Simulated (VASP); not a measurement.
Input for VASP

File KPOINTS:
```
Automatic mesh
0
Gamma
10 10 6
0 0 0
```

### INCAR
```
SYSTEM = Mg
PREC = Accurate
ENCUT = 400
EDIFF = 1E-6
NELM = 100
ALGO = Normal
LREAL = .FALSE.
LASPH = .TRUE.
ISMEAR = 1
SIGMA = 0.1
GGA = PE
LWAVE = .FALSE.
LCHARG = .FALSE.
ISIF = 2
IBRION = 2
NSW = 40
EDIFFG = 0.01
```

File POSCAR:
```
Mg
1
    1.6050000000    -2.7799420000     0.0000000000
    1.6050000000     2.7799420000     0.0000000000
    0.0000000000     0.0000000000     5.2100000000
Mg
2
Direct
  0.3617231842   0.7130431709   0.2500000000
  0.6666670000   0.3333330000   0.7500000000
```

POTCAR, in this order: Mg (PBE.64 set). Program: vasp_std.

Question: What happens when VASP runs on this input?

Answer: There is a fault: EDIFFG is positive, so the stop tests the energy change and not the forces. The run ends without an error. Against the sound run, the energy per atom (σ→0) rises by 0.003 eV/atom; the pressure goes up by 0.04 GPa; the largest force rises by 0.091 eV/Å.

**standard output**
```
 POSCAR found type information on POSCAR Mg
 POSCAR found :  1 types and       2 ions
 Reading from existing POTCAR
 Reading from existing POTCAR
 LDA part: xc-table for (Slater+PW92), standard interpolation
 POSCAR, INCAR and KPOINTS ok, starting setup
 WAVECAR not read
 entering main loop
       N       E                     dE             d eps       ncg     rms          rms(c)
DAV:   1    -0.501030229125E+00   -0.50103E+00   -0.11144E+03  2496   0.382E+02
DAV:   2    -0.299545266646E+01   -0.24944E+01   -0.23612E+01  3276   0.252E+01
DAV:   3    -0.301379278366E+01   -0.18340E-01   -0.17813E-01  3498   0.291E+00
DAV:   4    -0.301384327610E+01   -0.50492E-04   -0.50479E-04  3384   0.127E-01
DAV:   5    -0.301384349658E+01   -0.22047E-06   -0.22090E-06  3390   0.616E-03    0.942E-01
DAV:   6    -0.300783783435E+01    0.60057E-02   -0.64662E-04  3090   0.274E-01    0.604E-01
DAV:   7    -0.300050125167E+01    0.73366E-02   -0.25483E-03  2688   0.478E-01    0.338E-02
DAV:   8    -0.300051409247E+01   -0.12841E-04   -0.15119E-05  3858   0.320E-02    0.742E-03
DAV:   9    -0.300051274376E+01    0.13487E-05   -0.11946E-06  2646   0.763E-03    0.603E-04
DAV:  10    -0.300051251091E+01    0.23285E-06   -0.77238E-09  1728   0.722E-04
   1 F= -.30005125E+01 E0= -.30001739E+01  d E =-.300051E+01
 curvature:   0.00 expect dE= 0.000E+00 dE for cont linesearch  0.000E+00
 trial: gam= 0.00000 g(F)=  0.872E-03 g(S)=  0.000E+00 ort = 0.000E+00 (trialstep = 0.100E+01)
 search vector abs. value=  0.872E-03
 reached required accuracy - stopping structural energy minimisation
```

### OUTCAR
```
------------------------ aborting loop because EDIFF is reached ----------------------------------------
  FORCE on cell =-STRESS in cart. coord.  units (eV):
  Direction    XX          YY          ZZ          XY          YZ          ZX
  --------------------------------------------------------------------------------------
  Total       -0.1873781     -0.2677635      0.1385734      0.0989092      0.0000000      0.0000000
  in kB       -6.4572994     -9.2274861      4.7754228      3.4085443      0.0000000      0.0000000
  external PRESSURE =      -3.6364542 kB  Pullay stress =       0.0000000 kB
  volume of cell :       46.49
      direct lattice vectors                 reciprocal lattice vectors
     1.605000000 -2.779942000  0.000000000     0.311526480 -0.179859868  0.000000000
     1.605000000  2.779942000  0.000000000     0.311526480  0.179859868  0.000000000
     0.000000000  0.000000000  5.210000000     0.000000000  0.000000000  0.191938580
 POSITION                                       TOTAL-FORCE (eV/Angst)
 -----------------------------------------------------------------------------------
      1.72500      0.97665      1.30250        -0.085941     -0.040633      0.000000
      1.60500     -0.92665      3.90750         0.085941      0.040633      0.000000
 -----------------------------------------------------------------------------------
    total drift:                               -0.000000     -0.000000     -0.000000
  FREE ENERGIE OF THE ION-ELECTRON SYSTEM (eV)
  ---------------------------------------------------
  free  energy   TOTEN  =        -3.0005125109 eV

  energy  without entropy=       -2.9994965963  energy(sigma->0) =       -3.00017387

 reached required accuracy - stopping structural energy minimisation
```
(Selected blocks of OUTCAR.)

To mend it, set EDIFFG = -0.01.

The mended run (PBE GGA, plane waves, VASP's PBE PAW potentials (set 64)) converges, and its OSZICAR ends with
```
   6 F= -.30064619E+01 E0= -.30060688E+01  d E =-.594937E-02
```

The compound is Mg in the hcp structure. The cell was not relaxed at this level, atoms are displaced from their ideal sites.
